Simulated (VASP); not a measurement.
Calculation: PBE GGA, VASP's PBE PAW potentials (set 64) (plane waves; VASP).

VASP input:

KPOINTS:
```
Automatic mesh
0
G
9 6 1
0 0 0
```

POSCAR:
```
HfN(110) slab
1
    3.2062957371     0.0000000000     0.0000000000
    0.0000000000     4.5343864212    -0.0000000000
   -0.0000000000    -0.0000000000    24.6666287565
Hf N
6 6
Direct
  0.0000000000   0.0000000000   0.3375190000
  0.5000000000   0.5000000000   0.4025110000
  0.0000000000   0.0000000000   0.4675040000
  0.5000000000   0.5000000000   0.5324960000
  0.0000000000   0.0000000000   0.5974890000
  0.5000000000   0.5000000000   0.6624810000
  0.5000000000   0.0000000000   0.4025110000
  0.0000000000   0.5000000000   0.3375190000
  0.5000000000   0.0000000000   0.5324960000
  0.0000000000   0.5000000000   0.4675040000
  0.5000000000   0.0000000000   0.6624810000
  0.0000000000   0.5000000000   0.5974890000
```

### INCAR
```
ALGO  =  Normal
DIPOL  =  0.5 0.5 0.5
EDIFF  =  1E-5
EDIFFG  =  -0.03
ENCUT  =  450
GGA  =  PE
IBRION  =  2
IDIPOL  =  3
ISIF  =  2
ISMEAR  =  1
LASPH  =  .TRUE.
LCHARG  =  .FALSE.
LDIPOL  =  .TRUE.
LMAXMIX  =  6
LREAL  =  .FALSE.
LWAVE  =  .TRUE.
NELM  =  100
NELMIN  =  4
NSW  =  50
PREC  =  Normal
SIGMA  =  0.1
SYSTEM  =  HfN(110) slab
```

POTCAR, in this order: Hf_pv N (PBE.64 set). Program: vasp_std.

The resulting files:

**OUTCAR**
```
 ion  position               nearest neighbor table
   1  0.000  0.000  0.338-   7 2.27   7 2.27   8 2.27   8 2.27   2 3.21   2 3.21   2 3.21   2 3.21
                             3 3.21
   2  0.500  0.500  0.403-   8 2.27   8 2.27   7 2.27   7 2.27  10 2.27  10 2.27   1 3.21   1 3.21
                             1 3.21   1 3.21   4 3.21   3 3.21   3 3.21   3 3.21   3 3.21
   3  0.000  0.000  0.468-   9 2.27   9 2.27  10 2.27  10 2.27   7 2.27   7 2.27   4 3.21   4 3.21
                             4 3.21   4 3.21   1 3.21   5 3.21   2 3.21   2 3.21   2 3.21   2 3.21
   4  0.500  0.500  0.532-  10 2.27  10 2.27   9 2.27   9 2.27  12 2.27  12 2.27   3 3.21   3 3.21
                             3 3.21   3 3.21   6 3.21   2 3.21   5 3.21   5 3.21   5 3.21   5 3.21
   5  0.000  0.000  0.597-  11 2.27  11 2.27  12 2.27  12 2.27   9 2.27   9 2.27   6 3.21   6 3.21
                             6 3.21   6 3.21   3 3.21   4 3.21   4 3.21   4 3.21   4 3.21
   6  0.500  0.500  0.662-  12 2.27  12 2.27  11 2.27  11 2.27   5 3.21   5 3.21   5 3.21   5 3.21
                             4 3.21
   7  0.500  0.000  0.403-   1 2.27   1 2.27   2 2.27   2 2.27   3 2.27   3 2.27
   8  0.000  0.500  0.338-   2 2.27   2 2.27   1 2.27   1 2.27
   9  0.500  0.000  0.532-   3 2.27   3 2.27   4 2.27   4 2.27   5 2.27   5 2.27
  10  0.000  0.500  0.468-   4 2.27   4 2.27   3 2.27   3 2.27   2 2.27   2 2.27
  11  0.500  0.000  0.662-   5 2.27   5 2.27   6 2.27   6 2.27
  12  0.000  0.500  0.597-   6 2.27   6 2.27   5 2.27   5 2.27   4 2.27   4 2.27
  LATTYP: Found a simple orthorhombic cell.
 ALAT       =     3.2062957371
 B/A-ratio  =     1.4142134079
 C/A-ratio  =     7.6931857754
 Subroutine PRICEL returns:
 Original cell was already a primitive cell.
 Subroutine GETGRP returns: Found  8 space group operations
The static configuration has the point symmetry C_2v.
 The point group associated with its full space group is D_2h.
The dynamic configuration has the point symmetry C_2v.
 Subroutine INISYM returns: Found  8 space group operations
 Subroutine IBZKPT returns following result:
 Found     20 irreducible k-points:

 Following reciprocal coordinates:
            Coordinates               Weight
  0.000000  0.000000  0.000000      1.000000
  0.111111  0.000000  0.000000      2.000000
  0.222222  0.000000  0.000000      2.000000
  0.333333  0.000000  0.000000      2.000000
  0.444444  0.000000  0.000000      2.000000
  0.000000  0.166667  0.000000      2.000000
  0.111111  0.166667  0.000000      4.000000
  0.222222  0.166667  0.000000      4.000000
  0.333333  0.166667  0.000000      4.000000
  0.444444  0.166667  0.000000      4.000000
  0.000000  0.333333  0.000000      2.000000
  0.111111  0.333333  0.000000      4.000000
  0.222222  0.333333  0.000000      4.000000
  0.333333  0.333333  0.000000      4.000000
  0.444444  0.333333  0.000000      4.000000
  0.000000  0.500000  0.000000      1.000000
  0.111111  0.500000  0.000000      2.000000
  0.222222  0.500000  0.000000      2.000000
  0.333333  0.500000  0.000000      2.000000
  0.444444  0.500000  0.000000      2.000000
   k-points           NKPTS =     20   k-points in BZ     NKDIM =     20   number of bands    NBANDS=     54
   number of dos      NEDOS =    301   number of ions     NIONS =     12
   total plane-waves  NPLWV =  55296
   dimension x,y,z NGX =    18 NGY =   24 NGZ =  128
   dimension x,y,z NGXF=    36 NGYF=   48 NGZF=  256
   ions per type =               6   6
   PREC   = normal    normal or accurate (medium, high low for compatibility)
   ISTART =      0    job   : 0-new  1-cont  2-samecut
   ICHARG =      2    charge: 1-file 2-atom 10-const
   ISPIN  =      1    spin polarized calculation?
   LNONCOLLINEAR =      F non collinear calculations
   LSORBIT =      F    spin-orbit coupling
   INIWAV =      1    electr: 0-lowe 1-rand  2-diag
   ENCUT  =  450.0 eV  33.07 Ry    5.75 a.u.   5.55  7.84 42.67*2*pi/ulx,y,z
   NELM   =    100;   NELMIN=  4; NELMDL= -5     # of ELM steps
   EDIFF  = 0.1E-04   stopping-criterion for ELM
   LREAL  =      F    real-space projection
   NLSPLINE    = F    spline interpolate recip. space projectors
   LMAXMIX     =    6 max onsite mixed and CHGCAR
   VOSKOWN=      0    Vosko Wilk Nusair interpolation
...
```

OSZICAR:
```
...
DAV:  25    -0.125432979940E+03   -0.11491E-04   -0.10852E-06  1366   0.570E-03    0.606E-03
DAV:  26    -0.125432993022E+03   -0.13082E-04   -0.93858E-07  1382   0.394E-03    0.304E-03
DAV:  27    -0.125433006064E+03   -0.13042E-04   -0.60885E-07  1398   0.226E-03    0.197E-03
DAV:  28    -0.125433013976E+03   -0.79121E-05   -0.32567E-07  1392   0.123E-03
   1 F= -.12543301E+03 E0= -.12543277E+03  d E =-.125433E+03
       N       E                     dE             d eps       ncg     rms          rms(c)
DAV:   1    -0.125336564531E+03    0.96442E-01   -0.12555E+02  2160   0.517E+01    0.124E+01
DAV:   2    -0.125834550851E+03   -0.49799E+00   -0.53597E+00  2562   0.101E+01    0.486E+00
DAV:   3    -0.125814967818E+03    0.19583E-01   -0.32832E-01  2684   0.240E+00    0.348E+00
DAV:   4    -0.125829271441E+03   -0.14304E-01   -0.29431E-01  2634   0.206E+00    0.169E+00
DAV:   5    -0.125809591534E+03    0.19680E-01   -0.18801E-01  2726   0.184E+00    0.472E-01
DAV:   6    -0.125809089174E+03    0.50236E-03   -0.24094E-02  2602   0.677E-01    0.359E-01
DAV:   7    -0.125808737748E+03    0.35143E-03   -0.22964E-03  2512   0.204E-01    0.198E-01
DAV:   8    -0.125808668672E+03    0.69076E-04   -0.87909E-04  2770   0.125E-01    0.577E-02
DAV:   9    -0.125808660366E+03    0.83060E-05   -0.16964E-04  2716   0.592E-02    0.503E-02
DAV:  10    -0.125808662187E+03   -0.18210E-05   -0.20824E-05  1770   0.190E-02
   2 F= -.12580866E+03 E0= -.12580822E+03  d E =-.375648E+00
       N       E                     dE             d eps       ncg     rms          rms(c)
DAV:   1    -0.125800804712E+03    0.78557E-02   -0.66181E+00  2160   0.119E+01    0.316E+00
DAV:   2    -0.125824452627E+03   -0.23648E-01   -0.26318E-01  2564   0.228E+00    0.119E+00
DAV:   3    -0.125824322632E+03    0.12999E-03   -0.32326E-02  2672   0.674E-01    0.966E-01
DAV:   4    -0.125824019741E+03    0.30289E-03   -0.24783E-02  2676   0.632E-01    0.429E-01
DAV:   5    -0.125823040293E+03    0.97945E-03   -0.74580E-03  2770   0.396E-01    0.841E-02
DAV:   6    -0.125823073344E+03   -0.33051E-04   -0.81164E-04  2552   0.127E-01    0.764E-02
DAV:   7    -0.125823053089E+03    0.20255E-04   -0.10592E-04  2544   0.479E-02    0.324E-02
DAV:   8    -0.125823052124E+03    0.96490E-06   -0.23170E-05  1688   0.234E-02
   3 F= -.12582305E+03 E0= -.12582248E+03  d E =-.390038E+00
       N       E                     dE             d eps       ncg     rms          rms(c)
DAV:   1    -0.125822653756E+03    0.39933E-03   -0.76225E-02  2184   0.128E+00    0.347E-01
DAV:   2    -0.125822925423E+03   -0.27167E-03   -0.30311E-03  2576   0.246E-01    0.132E-01
DAV:   3    -0.125822925219E+03    0.20479E-06   -0.38885E-04  2664   0.733E-02    0.105E-01
DAV:   4    -0.125822923370E+03    0.18483E-05   -0.30819E-04  2340   0.714E-02    0.470E-02
DAV:   5    -0.125822911244E+03    0.12126E-04   -0.91833E-05  2082   0.438E-02    0.926E-03
DAV:   6    -0.125822912001E+03   -0.75714E-06   -0.83893E-06  1354   0.136E-02
   4 F= -.12582291E+03 E0= -.12582232E+03  d E =-.389898E+00
       N       E                     dE             d eps       ncg     rms          rms(c)
DAV:   1    -0.125822849652E+03    0.61592E-04   -0.92393E-01  2160   0.467E+00    0.105E+00
DAV:   2    -0.125826033537E+03   -0.31839E-02   -0.36559E-02  2326   0.849E-01    0.524E-01
DAV:   3    -0.125826050094E+03   -0.16557E-04   -0.30303E-03  2696   0.254E-01    0.245E-01
DAV:   4    -0.125826268820E+03   -0.21873E-03   -0.44935E-03  2646   0.254E-01    0.299E-01
DAV:   5    -0.125825956653E+03    0.31217E-03   -0.13574E-03  2658   0.160E-01    0.750E-02
DAV:   6    -0.125825959669E+03   -0.30155E-05   -0.10755E-04  2616   0.455E-02    0.274E-02
DAV:   7    -0.125825957813E+03    0.18560E-05   -0.13366E-05  1650   0.151E-02
   5 F= -.12582596E+03 E0= -.12582542E+03  d E =-.304581E-02
       N       E                     dE             d eps       ncg     rms          rms(c)
DAV:   1    -0.125825298130E+03    0.66154E-03   -0.34374E-01  2160   0.285E+00    0.646E-01
DAV:   2    -0.125826487846E+03   -0.11897E-02   -0.13588E-02  2338   0.519E-01    0.316E-01
DAV:   3    -0.125826491345E+03   -0.34988E-05   -0.10155E-03  2696   0.147E-01    0.149E-01
DAV:   4    -0.125826564367E+03   -0.73022E-04   -0.14074E-03  2630   0.143E-01    0.167E-01
DAV:   5    -0.125826465347E+03    0.99020E-04   -0.45484E-04  2266   0.925E-02    0.404E-02
DAV:   6    -0.125826466825E+03   -0.14789E-05   -0.32866E-05  1992   0.261E-02
   6 F= -.12582647E+03 E0= -.12582597E+03  d E =-.355482E-02
       N       E                     dE             d eps       ncg     rms          rms(c)
DAV:   1    -0.125826473207E+03   -0.78601E-05   -0.40651E-01  2160   0.292E+00    0.530E-01
DAV:   2    -0.125827640797E+03   -0.11676E-02   -0.14014E-02  2480   0.532E-01    0.242E-01
DAV:   3    -0.125827626941E+03    0.13856E-04   -0.15968E-03  2648   0.151E-01    0.196E-01
DAV:   4    -0.125827614314E+03    0.12627E-04   -0.82357E-04  2428   0.123E-01    0.875E-02
DAV:   5    -0.125827586669E+03    0.27645E-04   -0.31424E-04  2376   0.778E-02    0.200E-02
DAV:   6    -0.125827585052E+03    0.16172E-05   -0.33373E-05  1684   0.282E-02
   7 F= -.12582759E+03 E0= -.12582713E+03  d E =-.111823E-02
       N       E                     dE             d eps       ncg     rms          rms(c)
DAV:   1    -0.125827229457E+03    0.35721E-03   -0.22148E-01  2160   0.216E+00    0.389E-01
DAV:   2    -0.125827868625E+03   -0.63917E-03   -0.76237E-03  2480   0.392E-01    0.177E-01
DAV:   3    -0.125827861076E+03    0.75491E-05   -0.80248E-04  2656   0.108E-01    0.141E-01
DAV:   4    -0.125827858308E+03    0.27677E-05   -0.43367E-04  2218   0.883E-02    0.641E-02
DAV:   5    -0.125827842423E+03    0.15885E-04   -0.17854E-04  2154   0.586E-02    0.143E-02
DAV:   6    -0.125827841545E+03    0.87826E-06   -0.17491E-05  1564   0.210E-02
   8 F= -.12582784E+03 E0= -.12582741E+03  d E =-.137472E-02
       N       E                     dE             d eps       ncg     rms          rms(c)
DAV:   1    -0.125827886008E+03   -0.43585E-04   -0.37221E-01  2160   0.279E+00    0.310E-01
DAV:   2    -0.125828556115E+03   -0.67011E-03   -0.78193E-03  2390   0.375E-01    0.249E-01
DAV:   3    -0.125828529404E+03    0.26711E-04   -0.28299E-04  2844   0.704E-02    0.166E-01
DAV:   4    -0.125828522351E+03    0.70524E-05   -0.18510E-04  2408   0.623E-02    0.441E-02
DAV:   5    -0.125828517805E+03    0.45460E-05   -0.23873E-04  2272   0.622E-02    0.363E-02
DAV:   6    -0.125828512704E+03    0.51010E-05   -0.18266E-05  1634   0.206E-02
   9 F= -.12582851E+03 E0= -.12582810E+03  d E =-.671160E-03
       N       E                     dE             d eps       ncg     rms          rms(c)
DAV:   1    -0.125828273094E+03    0.24471E-03   -0.24271E-01  2160   0.226E+00    0.252E-01
DAV:   2    -0.125828704657E+03   -0.43156E-03   -0.51167E-03  2388   0.305E-01    0.200E-01
DAV:   3    -0.125828689359E+03    0.15298E-04   -0.23202E-04  2826   0.623E-02    0.132E-01
DAV:   4    -0.125828701389E+03   -0.12031E-04   -0.25628E-04  2258   0.692E-02    0.606E-02
DAV:   5    -0.125828680158E+03    0.21231E-04   -0.25373E-04  2270   0.644E-02    0.220E-02
DAV:   6    -0.125828679277E+03    0.88047E-06   -0.10599E-05  1510   0.165E-02
  10 F= -.12582868E+03 E0= -.12582828E+03  d E =-.837733E-03
       N       E                     dE             d eps       ncg     rms          rms(c)
DAV:   1    -0.125828491549E+03    0.18861E-03   -0.77827E-02  2160   0.128E+00    0.298E-01
DAV:   2    -0.125828786163E+03   -0.29461E-03   -0.33095E-03  2308   0.248E-01    0.123E-01
DAV:   3    -0.125828785341E+03    0.82204E-06   -0.14938E-04  2800   0.583E-02    0.628E-02
DAV:   4    -0.125828790735E+03   -0.53938E-05   -0.87527E-05  2176   0.361E-02
  11 F= -.12582879E+03 E0= -.12582839E+03  d E =-.111458E-03
```

**OUTCAR**
```
------------------------ aborting loop because EDIFF is reached ----------------------------------------
  FORCE on cell =-STRESS in cart. coord.  units (eV):
  Direction    XX          YY          ZZ          XY          YZ          ZX
  --------------------------------------------------------------------------------------
  Total        0.9842600    -11.3222334     -0.7804871      0.0000000      0.0000000      0.0000000
  in kB        4.3973245    -50.5837219     -3.4869397      0.0000000      0.0000000      0.0000000
  external PRESSURE =     -16.5577790 kB  Pullay stress =       0.0000000 kB
  volume of cell :      358.62
      direct lattice vectors                 reciprocal lattice vectors
     3.206295737  0.000000000  0.000000000     0.311886389  0.000000000  0.000000000
     0.000000000  4.534386421  0.000000000     0.000000000  0.220537005  0.000000000
     0.000000000  0.000000000 24.666628756     0.000000000  0.000000000  0.040540603
 POSITION                                       TOTAL-FORCE (eV/Angst)
 -----------------------------------------------------------------------------------
      0.00000      0.00000      8.41003         0.000000      0.000000      0.001280
      1.60315      2.26719      9.83708         0.000000      0.000000      0.004875
      0.00000      0.00000     11.50274         0.000000      0.000000      0.002135
      1.60315      2.26719     13.16389         0.000000      0.000000     -0.002135
      0.00000      0.00000     14.82955         0.000000      0.000000     -0.004875
      1.60315      2.26719     16.25660         0.000000      0.000000     -0.001280
      1.60315      0.00000      9.90070         0.000000      0.000000      0.003291
      0.00000      2.26719      8.40557         0.000000      0.000000     -0.007851
      1.60315      0.00000     13.12987         0.000000      0.000000      0.002364
      0.00000      2.26719     11.53676         0.000000      0.000000     -0.002364
      1.60315      0.00000     16.26106         0.000000      0.000000      0.007851
      0.00000      2.26719     14.76593         0.000000      0.000000     -0.003291
 -----------------------------------------------------------------------------------
    total drift:                                0.000000      0.000000      0.000000
  FREE ENERGIE OF THE ION-ELECTRON SYSTEM (eV)
  ---------------------------------------------------
  free  energy   TOTEN  =      -125.8287907352 eV

  energy  without entropy=     -125.8276007988  energy(sigma->0) =     -125.82839409

 reached required accuracy - stopping structural energy minimisation
```
(Selected blocks of OUTCAR.)

### CONTCAR
```
HfN(110) slab
   1.00000000000000
     3.2062957371000000    0.0000000000000000    0.0000000000000000
     0.0000000000000000    4.5343864211999998    0.0000000000000000
     0.0000000000000000    0.0000000000000000   24.6666287564999998
  Hf              N
     6     6
Direct
     0.0000000000000000    0.0000000000000000    0.3409477910956213
     0.5000000000000000    0.5000000000000000    0.3988011201538078
     0.0000000000000000    0.0000000000000000    0.4663279417225120
     0.5000000000000000    0.5000000000000000    0.5336720582774880
     0.0000000000000000    0.0000000000000000    0.6011988798461924
     0.5000000000000000    0.5000000000000000    0.6590522089043787
     0.5000000000000000    0.0000000000000000    0.4013801635512191
     0.0000000000000000    0.5000000000000000    0.3407668688911930
     0.5000000000000000    0.0000000000000000    0.5322929758019637
     0.0000000000000000    0.5000000000000000    0.4677070241980363
     0.5000000000000000    0.0000000000000000    0.6592331311088070
     0.0000000000000000    0.5000000000000000    0.5986198364487810
```

At this cut-off the stress carries a Pulay error, which pulls relaxed volumes low.

The cell is a thin slab with vacuum, built from HfN (rock salt): (110) face.
